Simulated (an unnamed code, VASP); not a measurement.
## MgS: VASP beside the unnamed code

Aim: how closely do two programs agree when they are given the same cell, functional and k mesh? The cell is generated by rule, not measured, and may not be a known phase. Of the first pair: The structure shown is the start of the unnamed-code relaxation below; VASP solves that cell, so the two are compared at the walk's first step.

Program: the unnamed code. Level of theory: plane waves, with VASP 6.6.1 beside it; PBE. Results are calculated unless marked as measured.

The structure was built from a prototype and need not be the compound's stable phase.

## (1) Starting point

The structure is trigonal, space group R3m (No. 160). Conventional cell: a = 4.200 Å, b = 4.200 Å, c = 9.582 Å, α = 90.00°, β = 90.00°, γ = 120.00°. Mg has 4 S at 2.40 to 2.55 Å nearest. S has 4 Mg at 2.40 to 2.55 Å nearest. Farther neighbours and most contacts between anions are not listed.

As a file:

```cif
data_structure
_symmetry_space_group_name_H-M 'R3m:H'
_symmetry_Int_Tables_number 160
_cell_length_a 4.2000
_cell_length_b 4.2000
_cell_length_c 9.5821
_cell_angle_alpha 90.000
_cell_angle_beta 90.000
_cell_angle_gamma 120.000
_cell_volume 146.38
loop_
_atom_site_label
_atom_site_type_symbol
_atom_site_symmetry_multiplicity
_atom_site_Wyckoff_symbol
_atom_site_fract_x
_atom_site_fract_y
_atom_site_fract_z
_atom_site_occupancy
Mg1 Mg 3 a 0.00000 0.00000 0.00000 1
S1 S 3 a 0.33333 0.66667 0.41667 1
```

## (2) the unnamed code: relaxation, PBE

The unnamed code runs on its default PAW (the set named soft_2) files.

The two programs are compared at the cell with which this relaxation starts, whose forces are those of its first step.

input.yaml

```yaml
crystal:
  lattice:
    - [4.2, 0.0, 0.0]
    - [-2.1, 3.6373066959, 0.0]
    - [0.0, 0.0, 9.5820724816]
  atoms:
    - { symbol: Mg, position: [0.0, 0.0, 0.0] }
    - { symbol: S, position: [0.0, 0.0, 0.25] }
    - { symbol: Mg, position: [0.3333333333, 0.6666666667, 0.3333333333] }
    - { symbol: S, position: [0.3333333333, 0.6666666667, 0.5833333333] }
    - { symbol: Mg, position: [0.6666666667, 0.3333333333, 0.6666666667] }
    - { symbol: S, position: [0.6666666667, 0.3333333333, 0.9166666667] }
kpoints:
  mp_grid: { grid: [6, 6, 4] }
scf:
  occupations: { method: fixed }
  max_iter: 120
hamiltonian:
  xc: pbe
output: {}
relax:
  f_tol: 0.01
  max_steps: 40
  cell: { fix: [a, b, angles] }
```

Run with:

```console
dft run input.yaml --threads 4 --pin off --max-ram 10240MiB --backend cpu --events-out ev --progress --plain --runs-dir out
```

Numbers of over 12 decimals in the logs are rounded to 6 here.

Log:

```text
Engine: dft, aarch64-unknown-linux-gnu
Pseudopotentials: kind: paw
Pseudopotential: Mg, paw, valence charge 10, recommended cutoff 420 eV (normal), Mg.paw
Pseudopotential: S, paw, valence charge 6, recommended cutoff 420 eV (normal), S.paw
Functional definition: PBE
  parameter kappa = 0.804
  parameter beta = 0.066725
  exchange = pbe_x(kappa = kappa, mu = beta*pi^2/3)
  correlation = pbe_c(beta = beta)
Crystal: 6 atoms, lattice volume = 146.382 Å³
Basis set: ecut = 420 eV, 2823 PW (Γ), exchange–correlation on 60×60×144 points (8 copies of the dense FFT grid, shifted against one another)
Bands: 30, of which v1, the nominal top of the filled ones, is band 24 counted from 1 (23 counted from 0)
Symmetry: 18 space group operations
Space group: R3m (ITA 160), of the structure as read, at distance tolerance 5.3e-5 Å
k-points: 24 of 144 (time reversal used)
Non-local potential: Mg, projectors of the file, l = 0: 3, l = 1: 2, l = 2: 1
Non-local potential: S, projectors of the file, l = 0: 2, l = 1: 2, l = 2: 2
PAW form: soft (Blöchl's): semilocal exchange-correlation on the pseudo side does not see the compensation charge
PAW one-centre angular grid: Mg, 110 points (default); XC on 64 Gauss nodes
PAW one-centre angular grid: S, 110 points (default); XC on 64 Gauss nodes
Initial density: superposition of atomic densities (neutral atoms: chi_scale 0, normalization atom), corrected by the library's trained network
Initial wavefunctions: pseudopotential atomic-orbital guess
Functional: x = pbe(κ = 0.804, μ = 0.219515), c = pbe(β = 0.066725)
SCF iter   1: F=—  HF=-8485.960968 eV  |F-HF|=—  |Δ(HF+E_count)|=         —  Δρ=5.60e-4  dr2=4.51e-4  ethr=1.77e-3  ⟨swp⟩=5.0  Hψ=2751  notcnv=0  defer=79
preconditioner: auto → Resta (q_TF=auto, 2.266 Å⁻¹)  ε∞=3.5  [insulator: Δε(μ)=2.958 eV  Ē_g=9.483 eV  n_scr=36 (ndim 8)  ℏωp=15.0 eV  f_vac=0.031  ε∞_Penn≈3.5]
SCF iter   2: F=—  HF=-8485.958234 eV  |F-HF|=—  |Δ(HF+E_count)|=   2.73e-3  Δρ=2.94e-4  dr2=1.18e-4  ethr=9.41e-7  ⟨swp⟩=2.7  Hψ=1588  notcnv=0  defer=90
SCF iter   3: F=—  HF=-8485.958264 eV  |F-HF|=—  |Δ(HF+E_count)|=   2.99e-5  Δρ=1.39e-4  dr2=2.74e-5  ethr=2.45e-7  ⟨swp⟩=2.2  Hψ=1196  notcnv=0  defer=61
automatic band count: iteration 3 solves 29 bands in place of 30: the levels show a gap, and the empty bands left out lie too high to hold charge; the band table lists the bands solved (type scf.n_extra_bands for more)
SCF iter   4: F=—  HF=-8485.958370 eV  |F-HF|=—  |Δ(HF+E_count)|=   1.06e-4  Δρ=3.88e-5  dr2=2.11e-6  ethr=5.70e-8  ⟨swp⟩=3.0  Hψ=1305  notcnv=0  defer=56
SCF iter   5: F=—  HF=-8485.958377 eV  |F-HF|=—  |Δ(HF+E_count)|=   6.28e-6  Δρ=8.53e-6  dr2=1.07e-7  ethr=4.40e-9  ⟨swp⟩=2.9  Hψ=1261  notcnv=0  defer=64
SCF iter   6: F=-8485.958377 eV  HF=-8485.958377 eV  |F-HF|=4.47e-9  |Δ(HF+E_count)|=   1.67e-7  Δρ=1.68e-6  dr2=5.16e-9  ethr=2.08e-10  ⟨swp⟩=4.0  Hψ=2233  notcnv=0
SCF 1 converged in 6 iterations: F = -8485.958377 eV  dr2 = 5.16e-9
  greatest PAW one-centre occupation: 1.000 electrons in one spin orbital (limit 2), on the Mg atom at site 4 (counted from 0), in its partial waves of l = 0
relax step   1: F+E_penalty+E_count = -8485.95837678 eV  Δ(F+E_penalty+E_count) = +0.000e0 eV  max|allowed force component| = 4.455e-1 eV/Å  Δτ_max = 0.0000 Å  P = -2.302 GPa  Ω = 146.382 Å³  fix = [a, b, alpha, beta, gamma]  reactions: a -4.481, b -4.481 GPa  (6 SCF iters, dr2 threshold 1.00e-7 eV, accepted)
[...]
relax step   2: F+E_penalty+E_count = -8485.99577926 eV  Δ(F+E_penalty+E_count) = -3.740e-2 eV  max|allowed force component| = 2.135e-1 eV/Å  Δτ_max = 0.0224 Å  P = -2.367 GPa  Ω = 145.746 Å³  energy of the carried Pulay correction = +1.239e-5 eV  fix = [a, b, alpha, beta, gamma]  reactions: a -4.173, b -4.173 GPa  (5 SCF iters, dr2 threshold 6.00e-7 eV, accepted)
[...]
relax step   3: F+E_penalty+E_count = -8486.00840346 eV  Δ(F+E_penalty+E_count) = -1.262e-2 eV  max|allowed force component| = 2.774e-2 eV/Å  Δτ_max = 0.0153 Å  P = -2.668 GPa  Ω = 146.190 Å³  energy of the carried Pulay correction = +3.738e-6 eV  fix = [a, b, alpha, beta, gamma]  reactions: a -4.046, b -4.046 GPa  (5 SCF iters, dr2 threshold 6.00e-7 eV, accepted)
[...]
relax step   4: F+E_penalty+E_count = -8486.00866024 eV  Δ(F+E_penalty+E_count) = -2.568e-4 eV  max|allowed force component| = 7.206e-4 eV/Å  Δτ_max = 0.0034 Å  P = -2.671 GPa  Ω = 146.113 Å³  energy of the carried Pulay correction = +5.241e-6 eV  fix = [a, b, alpha, beta, gamma]  reactions: a -3.999, b -3.999 GPa  (4 SCF iters, dr2 threshold 4.81e-8 eV, accepted)
[...]
relax step   5: F+E_penalty+E_count = -8486.00865529 eV  Δ(F+E_penalty+E_count) = +4.946e-6 eV  max|allowed force component| = 6.709e-4 eV/Å  Δτ_max = 0.0000 Å  P = -2.671 GPa  Ω = 146.113 Å³  fix = [a, b, alpha, beta, gamma]  reactions: a -3.999, b -3.999 GPa  stress off target by 1.42e-2 GPa on what of the cell is left free  SCF on the basis re-selected at this cell (its energy is not comparable with the rows above)  (5 SCF iters)
basis re-selected at this cell: Δ(F+E_penalty+E_count) = +4.946e-6 eV, ΔP = -0.000 GPa vs the last step (what re-selecting the basis moved, of the pressure what is left beyond the Pulay correction that the steps carried, after the strain that the cell walked since its last selection, with what the two solves' SCF thresholds leave and, on support functions, any second-order correction that the steps lacked; it is no measure of the basis error at this ecutwfc). The dense FFT grid was sized anew with the basis: this SCF ran on 30×30×64 points, the steps before it on 30×30×72, so part of this shift can come from that change (see relax.cell in the input reference). [rest of the remark cut]
SCF converged after 5 iterations
Free energy (F): -8486.008655 eV
Harris-Foulkes:  -8486.008655 eV  (|F-HF|=2.18e-11)
Internal energy: -8486.008655 eV  (E = F + TS)
E sigma→0 (E₀):  -8486.008655 eV
Fermi energy:    2.803839 eV
--- Per-component energies (eV) ---
  E_band       = -1139.551313
  E_kinetic    = 547.702867
  E_local      = -5744.290705  (includes V_loc(G=0)·N_el)
  E_nonlocal   = 370.461412
  E_hartree    = 2081.222926
  E_xc         = -379.158621
  E_vxc        = -375.457882  (∫ρ·V_xc dr)
  E_paw        = -2678.923415  (= ΣΔE_a)
  E_vpaw       = -100.412842  (= ΣTr[D̂ρ^β])
  E_aug_tail   = 0.000002  (compensation charges beyond the density's cutoff)
  E_ewald      = -2683.023121
  E_smearing   = -0.000000  (= −TS)
  E_closure    = -0.000000  (closes the sum)
  Σ components = -8486.008655   (vs F -8486.008655, Δ=0.00e0)
--- Forces (eV/Å), atoms counted from 1 ---
  atom   1  Mg     0.00000000    -0.00000000     0.00067154
  atom   2  S      0.00000000     0.00000000    -0.00067031
  atom   3  Mg     0.00000000    -0.00000000     0.00067154
  atom   4  S     -0.00000000     0.00000000    -0.00067031
  atom   5  Mg     0.00000000    -0.00000000     0.00067154
  atom   6  S     -0.00000000     0.00000000    -0.00067031
  max |Σ_I F_I| component: 3.68e-6 eV/Å
--- Stress (GPa, compression-positive) ---
       -3.999030       0.000000       0.000000
        0.000000      -3.999030      -0.000000
        0.000000      -0.000000      -0.014177
  P = ⅓ Tr σ = -2.6707 GPa (-26.707 kbar)
--- Relaxed structure (4 steps of the walk, 4 accepted, 1 SCFs on fresh bases) ---
  F+E_penalty+E_count = -8486.00865529 eV   max|allowed force component| = 6.709e-4 eV/Å   (the final SCF, on the basis selected at the relaxed cell)
  cell:  # Å, volume = 146.1128 Å³
    - [4.200000, 0, 0]
    - [-2.100000, 3.637307, 0]
    - [0, 0, 9.564429]
  atoms:
    - { symbol: Mg, position: [-7.248450073743336e-19, 0, -0.00429256] }
    - { symbol: S, position: [7.248450073743335e-19, 0, 0.254293] }
    - { symbol: Mg, position: [0.333333, 0.666667, 0.329041] }
    - { symbol: S, position: [0.333333, 0.666667, 0.587626] }
    - { symbol: Mg, position: [0.666667, 0.333333, 0.662374] }
    - { symbol: S, position: [0.666667, 0.333333, 0.920959] }
```

Run time: 14 s. Hardware: 4 threads of Arm Neoverse N1, shared host; peak memory 0.47 GiB.

Reading the cycles: dr2 is the Hartree energy of the density residual (eV), the measure of convergence; HF is the Harris–Foulkes estimate of the energy, which meets the free energy F at convergence.

## (3) VASP: single point, PBE, start cell, pair 1

The same cell, functional and mesh now go to VASP, with its own data sets.

Lines of VASP's logs that name or quote its potential files are left out.

INCAR

```
PREC = Accurate ; ENCUT = 520
EDIFF = 1E-6 ; ISMEAR = 0
SIGMA = 0.01 ; LREAL = False
LASPH = True ; NELM = 100
ALGO = Normal ; ISIF = 2
LWAVE = False ; LCHARG = True
GGA = PE ; LELF = True
LVHAR = True ; NBANDS = 21
```

POSCAR

```
MgS
1.0
    4.2000000000      0.0000000000      0.0000000000
   -2.1000000000      3.6373066959      0.0000000000
    0.0000000000      0.0000000000      9.5820724816
Mg S
3 3
Direct
    0.0000000000      0.0000000000      0.0000000000
    0.3333333333      0.6666666667      0.3333333333
    0.6666666667      0.3333333333      0.6666666667
    0.0000000000      0.0000000000      0.2500000000
    0.3333333333      0.6666666667      0.5833333333
    0.6666666667      0.3333333333      0.9166666667
```

KPOINTS

```
regular mesh
0
Gamma
  6 6 4
```

Potentials, in the order of the species: Mg and S (PBE family, release 64).

Run with:

```console
mpirun -np 1 vasp_std > vasp.out
```

Log:

```text
[banner, memory and clock lines left out]
POSCAR found type information on POSCAR MgS
 POSCAR found :  2 types and       6 ions
 LDA part: xc-table for (Slater+PW92), standard interpolation
 POSCAR, INCAR and KPOINTS ok, starting setup
 FFT: planning ... GRIDC
 FFT: planning ... GRID_SOFT
 FFT: planning ... GRID
 WAVECAR not read
 entering main loop
N       E                     dE             d eps       ncg     rms          rms(c)
DAV:   1     0.100300772194E+03    0.10030E+03   -0.92024E+03  1008   0.916E+02
DAV:   2    -0.163077780303E+02   -0.11661E+03   -0.11124E+03  1337   0.151E+02
DAV:   3    -0.267075305210E+02   -0.10400E+02   -0.10365E+02  1243   0.499E+01
DAV:   4    -0.268602222752E+02   -0.15269E+00   -0.15261E+00  1370   0.737E+00
DAV:   5    -0.268626919477E+02   -0.24697E-02   -0.24696E-02  1337   0.934E-01    0.681E+00
DAV:   6    -0.252921749362E+02    0.15705E+01   -0.30608E+00  1083   0.665E+00    0.524E+00
DAV:   7    -0.251854782915E+02    0.10670E+00   -0.57127E-01  1314   0.297E+00    0.391E+00
DAV:   8    -0.252109159564E+02   -0.25438E-01   -0.62870E-02  1157   0.156E+00    0.221E+00
DAV:   9    -0.252069536514E+02    0.39623E-02   -0.74251E-03  1218   0.479E-01    0.499E-01
DAV:  10    -0.252078764847E+02   -0.92283E-03   -0.16594E-03  1268   0.170E-01    0.647E-02
DAV:  11    -0.252082827765E+02   -0.40629E-03   -0.37066E-04  1169   0.991E-02    0.481E-02
DAV:  12    -0.252082995599E+02   -0.16783E-04   -0.14889E-05  1343   0.198E-02    0.228E-02
DAV:  13    -0.252083090104E+02   -0.94505E-05   -0.14065E-05  1159   0.175E-02    0.213E-02
DAV:  14    -0.252083079889E+02    0.10215E-05   -0.17843E-06  1265   0.582E-03    0.793E-03
DAV:  15    -0.252083079695E+02    0.19376E-07   -0.11101E-07   704   0.182E-03
   1 F= -.25208308E+02 E0= -.25208308E+02  d E =-.828027E-36
```

[end of part 1 of 2]

[Lines on the potential files, build, host, timing and source positions are cut from VASP's logs without a mark.]

[Logs are printed without paths, hosts, clocks, repeated set-up lines and the standing remarks that a program may print on its own settings, such as how far it seeks lower states.]

[Hosts, paths, dates, database ids (printed as entryN), source tags and the programs' standing remarks are cut or masked in the printed files.]

[VASP runs that did not converge can be left out without a line of their own.]
